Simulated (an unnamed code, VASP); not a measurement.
**Cross-check of PtSeS (1T-PtSSe bilayer, AA) between VASP and the unnamed code**

One calculation is typed for both programs; each brings its own data sets. How far apart do they land? Of the first pair: The structure shown is the start of the unnamed-code relaxation below; VASP solves that cell, so the two are compared at the walk's first step.

Program: the unnamed code. Level of theory: plane waves, with VASP 6.6.1 beside it; PBE with D3(BJ). Results are calculated unless marked as measured.

## Step 1: Starting point

The cell holds 6 atoms: 2 Se, 2 Pt and 2 S. Its edges and angles: a = 3.660 Å, b = 3.660 Å, c = 45.595 Å, α = 90.0°, β = 90.0°, γ = 120.0°. Vacuum lies along c.

## Step 2: unnamed code: relaxation, PBE with D3(BJ)

The unnamed code runs on its default PAW (the set named soft_2) files.

The two programs are compared at the cell with which this relaxation starts, whose forces are those of its first step.

File input.yaml:

```yaml
crystal:
  lattice:
    - [3.66, 0.0, 0.0]
    - [-1.83, 3.1696529779, 0.0]
    - [0.0, 0.0, 45.5948152947]
  atoms:
    - { symbol: Se, position: [0.6666666667, 0.3333333333, 0.4200038947] }
    - { symbol: Pt, position: [0.0, 0.0, 0.4469363529] }
    - { symbol: S, position: [0.3333333333, 0.6666666667, 0.4665532147] }
    - { symbol: Se, position: [0.6666666667, 0.3333333333, 0.5334467853] }
    - { symbol: Pt, position: [0.0, 0.0, 0.5603792435] }
    - { symbol: S, position: [0.3333333333, 0.6666666667, 0.5799961053] }
  periodic: [true, true, false]
kpoints:
  mp_grid: { grid: [12, 12, 1] }
hamiltonian:
  xc: pbe
  dispersion: d3bj
scf:
  occupations: { method: fermi_dirac, width: 0.05 }
  convergence: { dr2_threshold: 1.0e-09 }
relax:
  f_tol: 0.004
  max_steps: 90
  cell: {}
output:
  write_potential: true
  write_density: true
  volumetric_format: npy
```

On the command line:

```console
> dft run input.yaml --threads 4 --pin off --max-ram 8192MiB --backend cpu --events-out ev --progress --plain --runs-dir out
```

Numbers of over 12 decimals in the logs are rounded to 6 here.

The program printed:

```text
Warning: relax.cell: scf.convergence.dr2_threshold = 1e-9 eV is looser than the 2.00594672303e-10 eV advised for a relaxation that steers and ends on the stress (1e-10 eV for each atom of the cell: 6, times the square of relax.cell.stress_2d_tol = 0.05 N/m over 17.3 Å (the atoms' height at the walk's start and 5 Å past either face), 2.891e-2 GPa, over a crystal's default 0.05). What an SCF threshold leaves in a stress goes as its square root, and in the free energy as the threshold itself, and one threshold admits the most on a small cell: [figures from the program's tests cut] Set scf.convergence.dr2_threshold to 2.00594672303e-10 eV or tighter. [rest of the remark cut]
Engine: dft, x86_64-unknown-linux-gnu
Pseudopotentials: kind: paw
Pseudopotential: Se, paw, valence charge 16, recommended cutoff 420 eV (normal), Se.paw
Pseudopotential: Pt, paw, valence charge 18, recommended cutoff 420 eV (normal), Pt.paw
Pseudopotential: S, paw, valence charge 6, recommended cutoff 420 eV (normal), S.paw
Functional definition: PBE
  parameter kappa = 0.804
  parameter beta = 0.066725
  exchange = pbe_x(kappa = kappa, mu = beta*pi^2/3)
  correlation = pbe_c(beta = beta)
Crystal: 6 atoms, lattice volume = 528.942 Å³
Basis set: ecut = 420 eV, 10257 PW (Γ), exchange–correlation on 50×50×640 points (8 copies of the dense FFT grid, shifted against one another)
Bands: 48, of which v1, the nominal top of the filled ones, is band 40 counted from 1 (39 counted from 0)
Symmetry: 6 space group operations
Space group: P3m1 (ITA 156), of the structure as read, at distance tolerance 8.1e-5 Å
k-points: 19 of 144 (time reversal used)
Non-local potential: Se, projectors of the file, l = 0: 2, l = 1: 2, l = 2: 3, l = 3: 1
Non-local potential: Pt, projectors of the file, l = 0: 3, l = 1: 2, l = 2: 2, l = 3: 1
Non-local potential: S, projectors of the file, l = 0: 2, l = 1: 2, l = 2: 2
PAW form: soft (Blöchl's): semilocal exchange-correlation on the pseudo side does not see the compensation charge
PAW one-centre angular grid: Se, 590 points (default); XC on 64 Gauss nodes
PAW one-centre angular grid: Pt, 590 points (default); XC on 64 Gauss nodes
PAW one-centre angular grid: S, 110 points (default); XC on 64 Gauss nodes
Initial density: superposition of atomic densities (neutral atoms: chi_scale 0, normalization atom), corrected by the library's trained network
Initial wavefunctions: pseudopotential atomic-orbital guess
Functional: x = pbe(κ = 0.804, μ = 0.219515), c = pbe(β = 0.066725)
SCF iter   1: F=—  HF=-37791.367438 eV  |F-HF|=—  |Δ(HF+E_count)|=         —  Δρ=2.41e-3  dr2=1.57e-1  ethr=1.77e-3  ⟨swp⟩=17.5  Hψ=6357  notcnv=0
preconditioner: auto → Resta (q_TF=auto, 1.991 Å⁻¹)  ε∞=2.2  [insulator: Δε(μ)=0.817 eV  Ē_g=9.759 eV  σ=0.050 eV  W_gap=1.00  n_scr=46 (ndim 8)  ℏωp=10.7 eV  f_vac=0.763  D(μ)=0.00/eV (n_scr^D=0)  ε∞_Penn≈2.2  vacuum switching on, ρ_ref=6.9e-3 e/Å³]
SCF iter   2: F=—  HF=-37791.387204 eV  |F-HF|=—  |Δ(HF+E_count)|=   1.98e-2  Δρ=2.70e-3  dr2=7.36e-1  ethr=1.96e-4  ⟨swp⟩=5.3  Hψ=2216  notcnv=0  defer=32  recentre
preconditioner: auto → LDOS  [insulator: Δε(μ)=0.152 eV  Ē_g=9.623 eV  σ=0.050 eV  W_gap=0.60  n_scr=46 (ndim 8)  ℏωp=10.7 eV  f_vac=0.763  D(μ)=0.73/eV (n_scr^D=6)  ε∞_Penn≈2.2  β→1.0]
SCF iter   3: F=—  HF=-37791.357459 eV  |F-HF|=—  |Δ(HF+E_count)|=   2.97e-2  Δρ=1.59e-3  dr2=7.00e-2  ethr=1.96e-4  ⟨swp⟩=5.0  Hψ=1808  notcnv=0  defer=32
SCF iter   4: F=—  HF=-37791.351156 eV  |F-HF|=—  |Δ(HF+E_count)|=   6.30e-3  Δρ=6.09e-4  dr2=1.36e-2  ethr=8.75e-5  ⟨swp⟩=3.0  Hψ=1437  notcnv=0  defer=33
SCF iter   5: F=—  HF=-37791.350025 eV  |F-HF|=—  |Δ(HF+E_count)|=   1.13e-3  Δρ=2.79e-4  dr2=1.24e-3  ethr=1.70e-5  ⟨swp⟩=2.8  Hψ=1471  notcnv=0  defer=33
SCF iter   6: F=—  HF=-37791.350088 eV  |F-HF|=—  |Δ(HF+E_count)|=   6.33e-5  Δρ=1.21e-4  dr2=1.74e-4  ethr=1.56e-6  ⟨swp⟩=3.1  Hψ=1648  notcnv=0  defer=33
SCF iter   7: F=—  HF=-37791.350084 eV  |F-HF|=—  |Δ(HF+E_count)|=   4.09e-6  Δρ=4.40e-5  dr2=2.29e-5  ethr=2.17e-7  ⟨swp⟩=3.0  Hψ=1716  notcnv=0  defer=33
SCF iter   8: F=—  HF=-37791.350042 eV  |F-HF|=—  |Δ(HF+E_count)|=   4.18e-5  Δρ=1.74e-5  dr2=2.04e-6  ethr=2.86e-8  ⟨swp⟩=3.1  Hψ=1636  notcnv=0  defer=33
SCF iter   9: F=—  HF=-37791.350175 eV  |F-HF|=—  |Δ(HF+E_count)|=   1.33e-4  Δρ=5.08e-6  dr2=3.82e-7  ethr=2.55e-9  ⟨swp⟩=3.1  Hψ=1795  notcnv=0  defer=33
[...]
SCF 6 converged in 9 iterations: F = -37792.620913 eV  dr2 = 1.08e-10
relax step   6: F+E_penalty+E_count = -37792.62091305 eV  Δ(F+E_penalty+E_count) = -1.599e-5 eV  max|allowed force component| = 2.194e-3 eV/Å  Δτ_max = 0.0062 Å  P = +0.013 N/m  Ω = 525.079 Å³  energy of the carried Pulay correction = +2.018e-4 eV  fix = [c, alpha, beta]  reactions: c +0.000 N/m  (9 SCF iters, accepted)
Initial wavefunctions: pseudopotential atomic-orbital guess (no wavefunctions were taken with the density)
iter 1 solved again at ethr=1.00e-7 eV; its pass at ethr=3.10e-3 eV (dr2=8.03e-5 eV) is discarded
SCF iter   1: F=—  HF=-37792.620536 eV  |F-HF|=—  |Δ(HF+E_count)|=         —  Δρ=6.69e-6  dr2=4.05e-8  ethr=1.00e-7  ⟨swp⟩=6.3  Hψ=10431  notcnv=0
preconditioner: auto → LDOS  [insulator: Δε(μ)=0.386 eV  Ē_g=9.137 eV  σ=0.050 eV  W_gap=0.96  n_scr=34 (ndim 8)  ℏωp=10.7 eV  f_vac=0.761  D(μ)=0.08/eV (n_scr^D=2)  ε∞_Penn≈2.4  β→1.0]
SCF iter   2: F=—  HF=-37792.620742 eV  |F-HF|=—  |Δ(HF+E_count)|=   2.06e-4  Δρ=1.64e-6  dr2=1.48e-8  ethr=5.06e-11  ⟨swp⟩=4.7  Hψ=2997  notcnv=0
SCF iter   3: F=—  HF=-37792.620742 eV  |F-HF|=—  |Δ(HF+E_count)|=   3.15e-9  Δρ=7.09e-7  dr2=9.71e-9  ethr=1.85e-11  ⟨swp⟩=3.1  Hψ=1947  notcnv=0
SCF iter   4: F=—  HF=-37792.620742 eV  |F-HF|=—  |Δ(HF+E_count)|=  6.40e-10  Δρ=3.01e-7  dr2=1.95e-9  ethr=1.21e-11  ⟨swp⟩=2.6  Hψ=1347  notcnv=0
SCF iter   5: F=-37792.620742 eV  HF=-37792.620742 eV  |F-HF|=5.24e-10  |Δ(HF+E_count)|=  3.86e-10  Δρ=1.54e-7  dr2=1.72e-10  ethr=1.25e-12  ⟨swp⟩=18.3  Hψ=7334  notcnv=0
SCF 7 converged in 5 iterations: F = -37792.620742 eV  dr2 = 1.72e-10
relax step   7: F+E_penalty+E_count = -37792.62074174 eV  Δ(F+E_penalty+E_count) = +1.713e-4 eV  max|allowed force component| = 2.162e-3 eV/Å  Δτ_max = 0.0000 Å  P = +0.007 N/m  Ω = 525.079 Å³  fix = [c, alpha, beta]  reactions: c +0.000 N/m  stress off target by 7.07e-3 N/m on what of the cell is left free  SCF on the basis re-selected at this cell (its energy is not comparable with the rows above)  (5 SCF iters)
basis re-selected at this cell: Δ(F+E_penalty+E_count) = +1.713e-4 eV, ΔP = -0.006 N/m vs the last step (what re-selecting the basis moved, of the pressure what is left beyond the Pulay correction that the steps carried, after the strain that the cell walked since its last selection, with what the two solves' SCF thresholds leave and, on support functions, any second-order correction that the steps lacked; it is no m [...]
WARN: The output density's exchange-correlation potential varies sharply where the density is thin. Do not read a vacuum level from v_tot or v_xc, or from such a field of the output density. On a cell that repeats whose density bears no net charge and no dipole along the vacuum's axis use v_es (v_loc + v_h of the components); under efield.dipole_correction with no amplitude use v_es + v_field, which holds any externa [...]
SCF converged after 5 iterations
Free energy (F): -37792.620742 eV
Harris-Foulkes:  -37792.620742 eV  (|F-HF|=5.24e-10)
Internal energy: -37792.619616 eV  (E = F + TS)
E sigma→0 (E₀):  -37792.620179 eV
Entropy (-TS):   -0.001125 eV (-0.188 meV/atom)
Fermi energy:    -4.966450 eV
--- Per-component energies (eV) ---
  E_band       = -2667.367936
  E_kinetic    = 1723.932887
  E_local      = -430973.094287  (includes V_loc(G=0)·N_el)
  E_nonlocal   = -735.385254
  E_hartree    = 214222.381027
  E_xc         = -926.156847
  E_vxc        = -976.942433  (∫ρ·V_xc dr)
  E_paw        = -23931.576190  (= ΣΔE_a)
  E_vpaw       = -150.639548  (= ΣTr[D̂ρ^β])
  E_aug_tail   = -0.000778  (compensation charges beyond the density's cutoff)
  E_ewald      = 202829.507696
  E_disp       = -2.227870  (pairwise vdW)
  E_smearing   = -0.001125  (= −TS)
  E_closure    = 0.000000  (closes the sum)
  Σ components = -37792.620742   (vs F -37792.620742, Δ=0.00e0)
--- Forces (eV/Å), atoms counted from 1 ---
  atom   1  Se     0.00000000     0.00000000    -0.00094207
  atom   2  Pt    -0.00000000    -0.00000000     0.00037748
  atom   3  S     -0.00000000    -0.00000000    -0.00141953
  atom   4  Se     0.00000000     0.00000000     0.00216225
  atom   5  Pt     0.00000000     0.00000000     0.00049616
  atom   6  S     -0.00000000    -0.00000000    -0.00067071
  max |Σ_I F_I| component: 3.58e-6 eV/Å
--- 2D stress c σ (N/m, compression-positive) ---
        0.007072      -0.000000      -0.000000
       -0.000000       0.007072      -0.000000
       -0.000000      -0.000000       0.000000
  P = ½ c Tr σ = 0.0071 N/m
--- Band table (eV; the first three rows and the last of 19) ---
  k-point 0: bands = [... 36 lower, -6.5226, -6.0359, -6.0359, -5.4026, -3.3573, -3.3573, -2.7025, -2.7025, ... 4 higher]
  k-point 1: bands = [... 36 lower, -6.4994, -6.0119, -5.9614, -5.1769, -3.7639, -3.4857, -3.1437, -2.7940, ... 4 higher]
  k-point 2: bands = [... 36 lower, -6.5294, -6.0287, -5.9228, -5.4190, -4.2066, -3.7533, -3.7160, -2.9732, ... 4 higher]
  k-point 18: bands = [... 36 lower, -7.3308, -7.1859, -6.8543, -6.5172, -4.7909, -4.2587, -3.5556, -3.2202, ... 4 higher]
  the weakly bound empty levels are not read free of the cell's end (no_gap_told)
--- Relaxed structure (6 steps of the walk, 6 accepted, 1 SCFs on fresh bases) ---
  F+E_penalty+E_count = -37792.62074174 eV   max|allowed force component| = 2.162e-3 eV/Å   (the final SCF, on the basis selected at the relaxed cell)
  cell:  # Å, volume = 525.0793 Å³
    - [3.646611, 0, 0]
    - [-1.823305, 3.158058, 0]
    - [0, 0, 45.5948152947]
  atoms:
    - { symbol: Se, position: [0.666667, 0.333333, 0.419574] }
    - { symbol: Pt, position: [0, 0, 0.449210] }
    - { symbol: S, position: [0.333333, 0.666667, 0.475292] }
    - { symbol: Se, position: [0.666667, 0.333333, 0.526306] }
    - { symbol: Pt, position: [0, 0, 0.555131] }
    - { symbol: S, position: [0.333333, 0.666667, 0.581803] }
```

It took 4 min on 4 threads of Intel Xeon at 2.50GHz (Skylake/Cascade Lake), shared host; peak memory 1.1 GiB.

Reading the cycles: dr2 is the Hartree energy of the density residual (eV), the measure of convergence; HF is the Harris–Foulkes estimate of the energy, which meets the free energy F at convergence.

## Step 3: VASP: single point, PBE with D3(BJ), start cell, pair 1

The same cell, functional, mesh and smearing now go to VASP, with its own data sets.

Lines of VASP's logs that name or quote its potential files are left out.

File INCAR:

```
SYSTEM = PtSeS
PREC = Accurate
ENCUT = 400
EDIFF = 1E-06
NELM = 120
ISMEAR = -1
SIGMA = 0.05
LREAL = .FALSE.
ALGO = Normal
GGA = PE
IVDW = 12
NBANDS = 28
LASPH = .TRUE.
LORBIT = 11
LWAVE = .FALSE.
LCHARG = .FALSE.
ISIF = 2
LDIPOL = .TRUE.
IDIPOL = 3
DIPOL = 0.5 0.5 0.501
LVHAR = .TRUE.
GGA_COMPAT = .FALSE.
EFERMI = MIDGAP
NELMDL = -8
KPAR = 2
```

File POSCAR:

```
PtSeS
1.0
    3.6600000000      0.0000000000      0.0000000000
   -1.8300000000      3.1696530000      0.0000000000
    0.0000000000      0.0000000000     45.5948150000
Se Pt S
2 2 2
Direct
    0.6666666667      0.3333333333      0.4200038974
    0.6666666667      0.3333333333      0.5334467965
    0.0000000000      0.0000000000      0.4469363457
    0.0000000000      0.0000000000      0.5603792449
    0.3333333333      0.6666666667      0.4665532254
    0.3333333333      0.6666666667      0.5799961026
```

File KPOINTS:

```
Automatic mesh
0
Gamma
12 12 1
0 0 0
```

Potentials, in the order of the species: Se, Pt and S (PBE family, release 64).

On the command line:

```console
> mpirun -np 2 vasp_std
```

The program printed:

```text
[banner, memory and clock lines left out]
running    2 mpi-ranks, on    1 nodes
 distrk:  each k-point on    1 cores,    2 groups
 distr:  one band on    1 cores,    1 groups

 POSCAR found type information on POSCAR SePtS
 POSCAR found :  3 types and       6 ions
 LDA part: xc-table for (Slater+PW92), standard interpolation
 POSCAR, INCAR and KPOINTS ok, starting setup
 FFT: planning ... GRIDC
 FFT: planning ... GRID_SOFT
 FFT: planning ... GRID
 WAVECAR not read
 entering main loop
       N       E                     dE             d eps       ncg     rms          rms(c)
DAV:   1     0.364671064325E+03    0.36467E+03   -0.12844E+04  1064   0.935E+02
DAV:   2     0.184288544733E+02   -0.34624E+03   -0.33391E+03  1704   0.203E+02
DAV:   3    -0.296260643996E+02   -0.48055E+02   -0.47686E+02  1348   0.882E+01
DAV:   4    -0.307380517961E+02   -0.11120E+01   -0.11022E+01  1400   0.156E+01
DAV:   5    -0.307603846324E+02   -0.22333E-01   -0.22306E-01  1412   0.219E+00
DAV:   6    -0.307612007335E+02   -0.81610E-03   -0.81599E-03  1452   0.406E-01
DAV:   7    -0.307612313221E+02   -0.30589E-04   -0.30588E-04  1420   0.693E-02
DAV:   8    -0.307612327124E+02   -0.13903E-05   -0.13901E-05  1348   0.140E-02    0.269E+01
DAV:   9    -0.286809577439E+02    0.20803E+01   -0.13221E+01  1180   0.289E+01    0.165E+01
DAV:  10    -0.285445814739E+02    0.13638E+00   -0.38420E+00  1180   0.162E+01    0.606E+00
DAV:  11    -0.283774222512E+02    0.16716E+00   -0.36158E-01  1184   0.532E+00    0.146E+00
DAV:  12    -0.283677941573E+02    0.96281E-02   -0.10710E-01  1268   0.223E+00    0.375E-01
DAV:  13    -0.283678739562E+02   -0.79799E-04   -0.74309E-03  1232   0.567E-01    0.390E-01
DAV:  14    -0.283679280051E+02   -0.54049E-04   -0.15903E-03  1312   0.194E-01    0.186E-01
[...]
DAV:  19    -0.283681101395E+02   -0.31413E-04   -0.76884E-06  1240   0.111E-02    0.494E-03
DAV:  20    -0.283681144450E+02   -0.43055E-05   -0.45276E-07   756   0.401E-03    0.271E-03
DAV:  21    -0.283681226716E+02   -0.82266E-05   -0.55450E-07   788   0.256E-03    0.121E-03
DAV:  22    -0.283681412152E+02   -0.18544E-04   -0.25211E-06   952   0.360E-03    0.184E-03
DAV:  23    -0.283681454845E+02   -0.42694E-05   -0.22496E-07   776   0.138E-03    0.106E-03
DAV:  24    -0.283681532154E+02   -0.77309E-05   -0.13257E-06   884   0.222E-03    0.493E-04
DAV:  25    -0.283681544985E+02   -0.12831E-05   -0.56738E-08   744   0.734E-04    0.403E-04
DAV:  26    -0.283681553032E+02   -0.80466E-06   -0.25890E-08   680   0.429E-04
   1 F= -.30506463E+02 E0= -.30506286E+02  d E =-.353741E-03
```

Hardware: 2 MPI ranks of Intel Xeon 6975P-C (Granite Rapids), shared host.

(Part 1 of 2 ends here.)

[Lines on the potential files, build, host, timing and source positions are cut from VASP's logs without a mark.]

[Logs are printed without paths, hosts, clocks, repeated set-up lines and the standing remarks that a program may print on its own settings, such as how far it seeks lower states.]

[Hosts, paths, dates, database ids (printed as entryN), source tags and the programs' standing remarks are cut or masked in the printed files.]

[VASP runs that did not converge can be left out without a line of their own.]
